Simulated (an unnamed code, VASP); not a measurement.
## Cross-check of GaS (bilayer of GaS monolayer) between VASP and the unnamed code

One calculation is typed for both programs; each brings its own data sets and cutoff. How far apart do they land?

Method: plane waves, with VASP 6.6.1 beside it; single point at PBE with D3(BJ), in the unnamed code.

### Step 1. The starting structure

The cell holds 8 atoms: 4 Ga and 4 S. Its edges and angles: a = 3.603 Å, b = 3.603 Å, c = 29.406 Å, α = 90.0°, β = 90.0°, γ = 120.0°. As first built, before any earlier steps moved the atoms: upper sheet same orientation, shifted by (0.33, 0.67). Vacuum lies along c.

### Step 2. VASP: single point, PBE with D3(BJ)

A single point gives forces, pressure and levels at one fixed geometry, so differences don't come from the geometry; what else differs is listed under the comparison.

Lines of VASP's logs that name or quote its potential files are left out.

File INCAR:

```
SYSTEM = GaS
PREC = Normal
ENCUT = 350
EDIFF = 1E-06
NELM = 120
ISMEAR = 0
SIGMA = 0.03
LREAL = .FALSE.
ALGO = Fast
GGA = PE
IVDW = 12
NBANDS = 26
LORBIT = 11
LWAVE = .FALSE.
LCHARG = .FALSE.
KPAR = 4
IDIPOL = 3
LDIPOL = .TRUE.
DIPOL = 0.5 0.5 0.5
```

File POSCAR:

```
GaS
1.0
    3.6031627754      0.0000000000      0.0000000000
   -1.8015813877      3.1204304975      0.0000000000
    0.0000000000      0.0000000000     29.4062639824
Ga S
4 4
Direct
    0.3333333300      0.6666666700      0.3230769229
    0.3333333300      0.6666666700      0.4065175509
    0.6666666700      0.3333333300      0.5934879902
    0.6666666700      0.3333333300      0.6769223868
    0.6666666700      0.3333333300      0.2856389548
    0.6666666700      0.3333333300      0.4438662532
    0.0000000000      0.0000000000      0.5561293321
    0.0000000000      0.0000000000      0.7143606091
```

File KPOINTS:

```
Automatic mesh
0
Gamma
12 12 1
0 0 0
```

PAW data sets: Ga and S (PBE family, release 64).

Started as:

```console
mpirun -np 4 vasp_std
```

Numbers of over 12 decimals in the logs are rounded to 6 here.

Log:

```text
[banner, memory and clock lines left out]
running    4 mpi-ranks, on    1 nodes
 distrk:  each k-point on    1 cores,    4 groups
 distr:  one band on    1 cores,    1 groups

 POSCAR found type information on POSCAR GaS
 POSCAR found :  2 types and       8 ions
 LDA part: xc-table for (Slater+PW92), standard interpolation
 POSCAR, INCAR and KPOINTS ok, starting setup
 FFT: planning ... GRIDC
 FFT: planning ... GRID_SOFT
 FFT: planning ... GRID
 WAVECAR not read
 entering main loop
       N       E                     dE             d eps       ncg     rms          rms(c)
DAV:   1     0.203370924888E+03    0.20337E+03   -0.10361E+04   988   0.774E+02
DAV:   2    -0.826004717884E+01   -0.21163E+03   -0.20550E+03  1446   0.173E+02
DAV:   3    -0.335619397738E+02   -0.25302E+02   -0.25098E+02  1266   0.652E+01
DAV:   4    -0.343618720974E+02   -0.79993E+00   -0.79793E+00  1352   0.136E+01
DAV:   5    -0.343878657541E+02   -0.25994E-01   -0.25979E-01  1312   0.245E+00    0.132E+01
RMM:   6    -0.334495285009E+02    0.93834E+00   -0.14499E+00  1016   0.435E+00    0.857E+00
RMM:   7    -0.333867400688E+02    0.62788E-01   -0.14516E+00  1071   0.445E+00    0.172E+00
RMM:   8    -0.333252448529E+02    0.61495E-01   -0.21214E-01  1080   0.203E+00    0.310E-01
RMM:   9    -0.333264045780E+02   -0.11597E-02   -0.16599E-02  1191   0.731E-01    0.146E-01
RMM:  10    -0.333265091116E+02   -0.10453E-03   -0.44252E-03  1351   0.327E-01    0.602E-02
RMM:  11    -0.333266233720E+02   -0.11426E-03   -0.71577E-04  1345   0.141E-01    0.331E-02
RMM:  12    -0.333267026660E+02   -0.79294E-04   -0.18537E-04  1292   0.625E-02    0.961E-03
RMM:  13    -0.333267642608E+02   -0.61595E-04   -0.60007E-05  1376   0.300E-02    0.607E-03
RMM:  14    -0.333268601744E+02   -0.95914E-04   -0.13618E-05  1199   0.151E-02    0.503E-03
RMM:  15    -0.333268925655E+02   -0.32391E-04   -0.58078E-06  1026   0.862E-03    0.439E-03
RMM:  16    -0.333269279071E+02   -0.35342E-04   -0.98263E-06  1118   0.916E-03    0.653E-03
RMM:  17    -0.333269346329E+02   -0.67258E-05   -0.12414E-06   900   0.424E-03    0.181E-03
RMM:  18    -0.333269372215E+02   -0.25886E-05   -0.33077E-07   777   0.229E-03    0.582E-04
RMM:  19    -0.333269444396E+02   -0.72181E-05   -0.27032E-07   671   0.186E-03    0.117E-03
RMM:  20    -0.333269476226E+02   -0.31829E-05   -0.84283E-08   497   0.133E-03    0.567E-04
RMM:  21    -0.333269503540E+02   -0.27314E-05   -0.12701E-07   520   0.135E-03    0.583E-04
RMM:  22    -0.333269509492E+02   -0.59522E-06   -0.48936E-08   416   0.113E-03
   1 F= -.35204503E+02 E0= -.35204503E+02  d E =-.245963E-15
```

OUTCAR, selected parts (step 2):

```text
ion  position               nearest neighbor table
   1  0.333  0.667  0.323-   5 2.35   5 2.35   5 2.35   2 2.45
   2  0.333  0.667  0.407-   6 2.35   6 2.35   6 2.35   1 2.45
   3  0.667  0.333  0.593-   7 2.35   7 2.35   7 2.35   4 2.45
   4  0.667  0.333  0.677-   8 2.35   8 2.35   8 2.35   3 2.45
   5  0.667  0.333  0.286-   1 2.35   1 2.35   1 2.35
   6  0.667  0.333  0.444-   2 2.35   2 2.35   2 2.35
   7  0.000  0.000  0.556-   3 2.35   3 2.35   3 2.35
   8  0.000  0.000  0.714-   4 2.35   4 2.35   4 2.35

  LATTYP: Found a hexagonal cell.
 ALAT       =     3.6031627754
 C/A-ratio  =     8.1612366178

 Subroutine GETGRP returns: Found  6 space group operations
 (whereof  6 operations were pure point group operations)

The static configuration has the point symmetry C_3v.

 Found     19 irreducible k-points:

   k-points           NKPTS =     19   k-points in BZ     NKDIM =     19   number of bands    NBANDS=     26

   dimension x,y,z NGX =    16 NGY =   16 NGZ =  140
   dimension x,y,z NGXF=    32 NGYF=   32 NGZF=  280

   ENCUT  =  350.0 eV  25.72 Ry    5.07 a.u.   5.50  5.50 44.86*2*pi/ulx,y,z

   NELECT =      36.0000    total number of electrons

 k-points in reciprocal lattice and weights: Automatic mesh
   0.00000000  0.00000000  0.00000000       0.007
   0.08333333  0.00000000  0.00000000       0.042
   0.16666667  0.00000000  0.00000000       0.042
   0.25000000  0.00000000  0.00000000       0.042
   0.33333333  0.00000000  0.00000000       0.042
   0.41666667  0.00000000  0.00000000       0.042
   0.50000000  0.00000000  0.00000000       0.021
   0.08333333  0.08333333  0.00000000       0.042
   0.16666667  0.08333333  0.00000000       0.083
[...]
0.33333333  0.25000000  0.00000000       0.083
   0.33333333  0.33333333  0.00000000       0.014

 dipolmoment           0.000000      0.000000     -0.000413 electrons x Angstroem

 average (electrostatic) potential at core
       1 -18.6393       2 -18.6491       3 -18.6558       4 -18.6469       5 -92.7390
       6 -92.7585       7 -92.7639       8 -92.7457

 E-fermi :  -1.5501

 k-point     1 :       0.0000    0.0000    0.0000
  band No.  band energies     occupation
    ...
     14      -2.7028      2.00000
     15      -2.6795      2.00000
     16      -2.6795      2.00000
     17      -2.3436      2.00000
     18      -1.7428      2.00000
     19       0.5197      0.00000
     20       0.8476      0.00000
     21       1.6827      0.00000
     22       1.7231      0.00000
     23       3.4367      0.00000
    ...

 k-point     2 :       0.0833    0.0000    0.0000
  band No.  band energies     occupation
    ...
     14      -2.8806      2.00000
     15      -2.8028      2.00000
     16      -2.7745      2.00000
     17      -2.2144      2.00000
     18      -1.7109      2.00000
     19       0.9345      0.00000
     20       1.1944      0.00000
     21       2.0603      0.00000
     22       2.1012      0.00000
     23       3.1108      0.00000
    ...

 k-point     3 :       0.1667    0.0000    0.0000
  band No.  band energies     occupation
    ...
     14      -3.1516      2.00000
     15      -3.0539      2.00000
     16      -3.0165      2.00000
     17      -2.1293      2.00000
     18      -1.7472      2.00000
     19       1.5149      0.00000
     20       1.6363      0.00000
     21       1.9481      0.00000
     22       2.0088      0.00000
     23       3.3265      0.00000
    ...

 Edisp (eV)   -1.87755

  Total      -0.07280    -0.07280    -0.19613     0.00000    -0.00000     0.00000
  in kB      -0.35279    -0.35279    -0.95044     0.00000    -0.00000     0.00000
  external pressure =       -0.55 kB  Pullay stress =        0.00 kB

  energy-cutoff  :      350.00
  volume of cell :      330.63
      direct lattice vectors                 reciprocal lattice vectors
     3.603162775  0.000000000  0.000000000     0.277533951  0.160234301  0.000000000
    -1.801581388  3.120430498  0.000000000     0.000000000  0.320468602  0.000000000
     0.000000000  0.000000000 29.406263982     0.000000000  0.000000000  0.034006360

 POSITION                                       TOTAL-FORCE (eV/Angst)
 -----------------------------------------------------------------------------------
     -0.00000      2.08029      9.50049         0.000000      0.000000      0.004427
     -0.00000      2.08029     11.95416        -0.000000     -0.000000      0.012944
      1.80158      1.04014     17.45226         0.000000     -0.000000     -0.015127
      1.80158      1.04014     19.90576        -0.000000      0.000000     -0.003709
      1.80158      1.04014      8.39957         0.000000      0.000000     -0.010262
      1.80158      1.04014     13.05245         0.000000     -0.000000      0.051868
      0.00000      0.00000     16.35369         0.000000     -0.000000     -0.050081
      0.00000      0.00000     21.00668        -0.000000     -0.000000      0.009940
 -----------------------------------------------------------------------------------
    total drift:                                0.000001      0.000010      0.000823

  FREE ENERGIE OF THE ION-ELECTRON SYSTEM (eV)
  ---------------------------------------------------
  free  energy   TOTEN  =       -35.2045029576 eV

  energy  without entropy=      -35.2045029576  energy(sigma->0) =      -35.20450296

 vacuum level on the upper side and lower side of the slab         4.086         4.093

 total charge
# of ion       s       p       d       tot
------------------------------------------
    1        1.081   1.148   0.159   2.388
    2        1.081   1.150   0.160   2.391
    3        1.081   1.149   0.159   2.390
    4        1.081   1.148   0.159   2.388
    5        1.349   2.371   0.000   3.720
    6        1.350   2.372   0.000   3.721
    7        1.350   2.371   0.000   3.721
    8        1.349   2.371   0.000   3.720
--------------------------------------------------
tot          9.723  14.078   0.637  24.439

[... 3 further parts left out ...]
```

The data set Ga keeps the semicore shell frozen, which is cheaper and a little less accurate.

### Step 3. The unnamed code: single point, PBE with D3(BJ)

The unnamed code runs on its default PAW (the set named soft_2) files.

The same cell, functional, mesh and smearing now go to the unnamed code, which takes its cutoff from its data sets.

File input.yaml:

```yaml
crystal:
  lattice:
    - [3.6031627754, 0.0, 0.0]
    - [-1.8015813877, 3.1204304975, 0.0]
    - [0.0, 0.0, 29.4062639824]
  atoms:
    - { symbol: Ga, position: [0.33333333, 0.66666667, 0.3230769229] }
    - { symbol: Ga, position: [0.33333333, 0.66666667, 0.4065175509] }
    - { symbol: Ga, position: [0.66666667, 0.33333333, 0.5934879902] }
    - { symbol: Ga, position: [0.66666667, 0.33333333, 0.6769223868] }
    - { symbol: S, position: [0.66666667, 0.33333333, 0.2856389548] }
    - { symbol: S, position: [0.66666667, 0.33333333, 0.4438662532] }
    - { symbol: S, position: [0.0, 0.0, 0.5561293321] }
    - { symbol: S, position: [0.0, 0.0, 0.7143606091] }
hamiltonian:
  xc: pbe
  pseudopotentials: { kind: paw }
  dispersion: d3bj
kpoints:
  mp_grid: { grid: [12, 12, 1] }
scf:
  occupations: { method: gaussian, width: 0.03 }
  n_extra_bands: 6
efield:
  axis: 3
  dipole_correction: true
  ramp_width: 0.04
output:
  forces: true
  eigenvalues: true
```

Started as:

```console
dft run input.yaml --threads 4 --pin off --max-ram 9216MiB --backend cpu --events-out ev --progress --plain --runs-dir out
```

Log:

```text
scf.n_extra_bands = 6 over 38 filled bands (N_el = 76.0): the run solves 44 bands
Engine: dft, aarch64-unknown-linux-gnu
Pseudopotentials: kind: paw
Pseudopotential: Ga, paw, valence charge 13, recommended cutoff 420 eV (normal), Ga.paw
Pseudopotential: S, paw, valence charge 6, recommended cutoff 420 eV (normal), S.paw
Functional definition: PBE
  parameter kappa = 0.804
  parameter beta = 0.066725
  exchange = pbe_x(kappa = kappa, mu = beta*pi^2/3)
  correlation = pbe_c(beta = beta)
Crystal: 8 atoms, lattice volume = 330.627 Å³
Basis set: ecut = 420 eV, 6375 PW (Γ), exchange–correlation on 50×50×400 points (8 copies of the dense FFT grid, shifted against one another)
Bands: 44, of which v1, the nominal top of the filled ones, is band 38 counted from 1 (37 counted from 0)
Symmetry: 6 space group operations
Space group: P3m1 (ITA 156), of the structure as read, at distance tolerance 6.9e-5 Å
k-points: 19 of 144 (time reversal used)
Non-local potential: Ga, projectors of the file, l = 0: 2, l = 1: 2, l = 2: 3, l = 3: 1
Non-local potential: S, projectors of the file, l = 0: 2, l = 1: 2, l = 2: 2
PAW form: soft (Blöchl's): semilocal exchange-correlation on the pseudo side does not see the compensation charge
PAW one-centre angular grid: Ga, 590 points (default); XC on 64 Gauss nodes
PAW one-centre angular grid: S, 110 points (default); XC on 64 Gauss nodes
Initial density: superposition of atomic densities (neutral atoms: chi_scale 0, normalization atom), corrected by the library's trained network
Initial wavefunctions: pseudopotential atomic-orbital guess
Functional: x = pbe(κ = 0.804, μ = 0.219515), c = pbe(β = 0.066725)
SCF iter   1: F=—  HF=-18747.439936 eV  |F-HF|=—  |Δ(HF+E_count)|=         —  Δρ=1.32e-3  dr2=2.87e-2  ethr=1.77e-3  p=0.001 e·Å  D=2.99e-4 V/Å  ΔV_dip=-0.01 eV  dr2_dipole=5.18e-7  V_vac-E_F(+/−)=5.13/5.14 eV  ⟨swp⟩=7.1  Hψ=3383  notcnv=0
efield: sawtooth ramp at fractional position 0.9800 (placed from the atoms, in the widest stretch of the axis that holds none; the zero of the levels goes with the place), width 0.0400; the density the first Hamiltonian is built on has a dipole p = 0.001 e·Å; the dipole correction subtracts the counter field D = 2.99e-4 V/Å, which shifts the + side's vacuum level by -0.01 eV against the − side's; the planar-averaged density in the ramp window peaks in size at 1.5e-5 e/Å³
preconditioner: auto → Resta (q_TF=auto, 2.135 Å⁻¹)  ε∞=2.7  [insulator: Δε(μ)=2.170 eV  Ē_g=13.667 eV  σ=0.030 eV  W_gap=1.00  n_scr=60 (ndim 8)  ℏωp=17.8 eV  f_vac=0.469  D(μ)=0.00/eV (n_scr^D=0)  ε∞_Penn≈2.7  vacuum switching on, ρ_ref=1.4e-2 e/Å³]
SCF iter   2: F=—  HF=-18747.439247 eV  |F-HF|=—  |Δ(HF+E_count)|=   6.89e-4  Δρ=8.86e-4  dr2=1.36e-2  ethr=3.77e-5  p=0.001 e·Å  D=4.15e-4 V/Å  ΔV_dip=-0.01 eV  dr2_dipole=9.72e-7  V_vac-E_F(+/−)=4.94/4.95 eV  ⟨swp⟩=3.0  Hψ=1821  notcnv=0  defer=38
SCF iter   3: F=—  HF=-18747.437858 eV  |F-HF|=—  |Δ(HF+E_count)|=   1.39e-3  Δρ=4.39e-4  dr2=6.03e-4  ethr=1.79e-5  p=0.001 e·Å  D=2.93e-4 V/Å  ΔV_dip=-0.01 eV  dr2_dipole=8.93e-11  V_vac-E_F(+/−)=4.99/5.00 eV  ⟨swp⟩=2.1  Hψ=997  notcnv=0  defer=38
SCF iter   4: F=—  HF=-18747.438334 eV  |F-HF|=—  |Δ(HF+E_count)|=   4.76e-4  Δρ=1.02e-4  dr2=3.11e-5  ethr=7.93e-7  p=0.000 e·Å  D=2.69e-4 V/Å  ΔV_dip=-0.01 eV  dr2_dipole=1.46e-8  V_vac-E_F(+/−)=4.95/4.96 eV  ⟨swp⟩=2.5  Hψ=1496  notcnv=0  defer=38
SCF iter   5: F=—  HF=-18747.438376 eV  |F-HF|=—  |Δ(HF+E_count)|=   4.25e-5  Δρ=3.94e-5  dr2=5.94e-6  ethr=4.09e-8  p=0.000 e·Å  D=2.31e-4 V/Å  ΔV_dip=-0.01 eV  dr2_dipole=3.41e-8  V_vac-E_F(+/−)=4.94/4.95 eV  ⟨swp⟩=2.0  Hψ=1524  notcnv=0  defer=38
SCF iter   6: F=—  HF=-18747.438378 eV  |F-HF|=—  |Δ(HF+E_count)|=   2.09e-6  Δρ=1.45e-5  dr2=1.17e-6  ethr=7.82e-9  p=0.000 e·Å  D=2.72e-4 V/Å  ΔV_dip=-0.01 eV  dr2_dipole=2.78e-8  V_vac-E_F(+/−)=4.94/4.95 eV  ⟨swp⟩=2.0  Hψ=1520  notcnv=0  defer=38
SCF iter   7: F=—  HF=-18747.438379 eV  |F-HF|=—  |Δ(HF+E_count)|=   5.59e-7  Δρ=5.72e-6  dr2=1.59e-7  ethr=1.53e-9  p=0.000 e·Å  D=2.32e-4 V/Å  ΔV_dip=-0.01 eV  dr2_dipole=3.87e-8  V_vac-E_F(+/−)=4.94/4.95 eV  ⟨swp⟩=2.9  Hψ=1515  notcnv=0  defer=38
SCF iter   8: F=—  HF=-18747.438379 eV  |F-HF|=—  |Δ(HF+E_count)|=   2.21e-7  Δρ=2.71e-6  dr2=1.07e-7  ethr=1.32e-10  p=0.001 e·Å  D=2.84e-4 V/Å  ΔV_dip=-0.01 eV  dr2_dipole=5.89e-8  V_vac-E_F(+/−)=4.94/4.95 eV  ⟨swp⟩=12.2  Hψ=3797  notcnv=0
SCF iter   9: F=-18747.438379 eV  HF=-18747.438379 eV  |F-HF|=6.35e-9  |Δ(HF+E_count)|=   2.17e-8  Δρ=9.17e-7  dr2=5.34e-9  ethr=1.32e-10  p=0.000 e·Å  D=2.54e-4 V/Å  ΔV_dip=-0.01 eV  dr2_dipole=5.33e-10  V_vac-E_F(+/−)=4.94/4.95 eV  ⟨swp⟩=4.9  Hψ=2660  notcnv=0
SCF 1 converged in 9 iterations: F = -18747.438379 eV  dr2 = 5.34e-9
  greatest PAW one-centre occupation: 0.995 electrons in one spin orbital (limit 2), on the Ga atom at site 3 (counted from 0), in its partial waves of l = 2
SCF converged after 9 iterations
Free energy (F): -18747.438379 eV
Harris-Foulkes:  -18747.438379 eV  (|F-HF|=6.35e-9)
Internal energy: -18747.438379 eV  (E = F + TS)
E sigma→0 (E₀):  -18747.438379 eV
Fermi energy:    1.269286 eV
Dipole field:    D = 0.000278 V/Å  (p = 0.000508 e·Å, saw-weighted, corrected)
Work function:   Φ+ = 4.9394 eV   Φ− = 4.9475 eV
Levels:          The Fermi level and band energies are counted from a zero that moves with the ramp; work functions are not
--- Per-component energies (eV) ---
  E_band       = -746.333168
  E_kinetic    = 886.605734
  E_local      = -64790.881127  (includes V_loc(G=0)·N_el)
  E_nonlocal   = 1815.236733
  E_hartree    = 31794.934953
  E_xc         = -662.640488
  E_vxc        = -578.766880  (∫ρ·V_xc dr)
  E_paw        = -10358.738680  (= ΣΔE_a)
  E_vpaw       = -1668.393442  (= ΣTr[D̂ρ^β])
  E_aug_tail   = -0.000419  (compensation charges beyond the density's cutoff)
  E_efield     = 0.000000  (sawtooth field / dipole correction)
  E_vefield    = -0.000000  (∫n·V_field dr)
  E_ewald      = 22569.922730
  E_disp       = -1.877815  (pairwise vdW)
  E_smearing   = -0.000000  (= −TS)
  E_closure    = -0.000000  (closes the sum)
  Σ components = -18747.438379   (vs F -18747.438379, Δ=0.00e0)
--- Forces (eV/Å), atoms counted from 1 ---
  atom   1  Ga     0.00000000    -0.00000000    -0.09084115
  atom   2  Ga     0.00000000    -0.00000000     0.11071611
  atom   3  Ga    -0.00000000    -0.00000000    -0.11195801
  atom   4  Ga     0.00000000    -0.00000000     0.09160570
  atom   5  S      0.00000000     0.00000000     0.12390772
  atom   6  S      0.00000000     0.00000000    -0.08450374
  atom   7  S      0.00000000     0.00000000     0.08520701
  atom   8  S      0.00000000     0.00000000    -0.12413430
  max |Σ_I F_I| component: 6.64e-7 eV/Å
--- Band table (eV; the first three rows and the last of 19) ---
  k-point 0: bands = [... 34 lower, -0.7699, -0.7699, -0.4558, 0.1439, 2.3706, 2.6998, 3.5459, 3.5867, ... 2 higher]
  k-point 1: bands = [... 34 lower, -0.8938, -0.8649, -0.3272, 0.1754, 2.7862, 3.0462, 3.9228, 3.9639, ... 2 higher]
  k-point 2: bands = [... 34 lower, -1.1451, -1.1072, -0.2450, 0.1370, 3.3649, 3.4864, 3.8109, 3.8712, ... 2 higher]
  k-point 18: bands = [... 34 lower, -1.6738, -1.6258, -1.4302, -1.3712, 2.6408, 2.6714, 3.7473, 3.7529, ... 2 higher]
```

The job ended after 8.6 s (4 threads of Arm Neoverse V2, shared host; peak memory 0.75 GiB; 33 s of CPU time).

The column dr2 measures how far the density is from self-consistency, as an energy; F and HF (Harris–Foulkes) agree once it is small.

### Step 4. Comparison

Known differences besides the PAW data sets themselves: the data sets hold 76 valence electrons in the unnamed code (default PAW (the set named soft_2) files) and 36 in VASP; the cutoff is 420 eV in the unnamed code and 350 eV in VASP (PREC = Normal); VASP leaves aspherical gradient terms in its spheres out (LASPH is not set), the unnamed code keeps them. Total energies have different zeros and are not compared.

Both answers:

| quantity | unnamed code | VASP | difference |
| --- | --- | --- | --- |
| gap on the k mesh (eV) | 2.188 | 2.189 | -0.002 |

At this near-relaxed geometry the largest component of a force difference is 136 meV/Å.

### Step 5. What moves the difference

The difference is large enough to ask for its cause, so further runs change the set-up of one program at a time, as the table lists.

| run | r.m.s. force difference (meV/Å) |
| --- | --- |
| as above | 68 |
| norm-conserving potentials (cutoff 1088 eV) | 69 |

The further unnamed-code run took 33 s on 4 threads of Arm Neoverse V2, shared host.

### Step 6. Outcome

| Quantity | Value |
| --- | --- |
| r.m.s. force difference (single point, PBE with D3(BJ)) | 68 meV/Å |

**Reading.** The r.m.s. force difference is 68 meV/Å (single point, PBE with D3(BJ)), beyond the 12 meV/Å picked in this series as the mark of a large difference. For single point, PBE with D3(BJ): no further run halves the r.m.s. force difference; only the unnamed code's side was varied. 1 further run on this material is not shown. How closely two codes agree says nothing of how well the functional describes the real material.

[Lines on the potential files, build, host, timing and source positions are cut from VASP's logs without a mark.]

[Logs are printed without paths, hosts, clocks, repeated set-up lines and the standing remarks that a program may print on its own settings, such as how far it seeks lower states.]

[Hosts, paths, dates, database ids (printed as entryN), source tags and the programs' standing remarks are cut or masked in the printed files.]
